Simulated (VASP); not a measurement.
Sn₂PbSe₃ (space group P-3m1): the band gap from VASP (plane waves, PAW) at several levels of theory. Gaps are without spin-orbit coupling. Each level names its cell: its own relaxed one, PBE's, or the starting one. A gap is the smallest over the k-mesh and a band path; hybrids may have named points in place of the path, and GW has the mesh alone.

| level | band gap (eV) |
|---|---|
| r2SCAN (own cell) | 0.10 |
| HSE06 (PBE cell) | 0.09 |

The r2SCAN gap lies at A (7×7×3 mesh and band path), the HSE06 gap at L (4×4×2 mesh and named points, so a smaller gap between them could be missed). With cells and meshes that differ, the two values don't rank the levels. Spin-orbit coupling, strong in Pb, can shift band edges by more than gaps this small, so neither value tells whether the real crystal has a gap.

The cell of the r2SCAN (own cell) run:

PbSn$_{2}$Se$_{3}$ has the trigonal space group P-3m1 (No. 164), Pearson symbol hP6. Cell: a = b = 4.280 Å, c = 10.509 Å, α = β = 90.00°, γ = 120.00°. Sn on 2d is coordinated by 6 Se at 3.004–3.011 Å (octahedral). Pb on 1a is coordinated by 6 Se at 3.073 Å (octahedral). Se1 on 2d is coordinated by 3 Sn at 3.004 Å and 3 Pb at 3.073 Å (octahedral). Se2 on 1b is surrounded by 6 Sn at 3.011 Å (octahedral). (Neighbours: up to the widest gap in distance over summed covalent radii, below 1.35, at either atom; cation-cation and far metal-metal contacts left out.)

Only levels that ran to the end are used. Left out are those held back, those with too coarse a band path, GW runs whose mesh misses a band edge, hybrids' fits of cells that aren't cubic and levels without matching references; a question may draw on a part of the rest.

The structure comes from a computed database's Sn2PbSe3 entry (P-3m1); how it stands against other phases isn't given here.
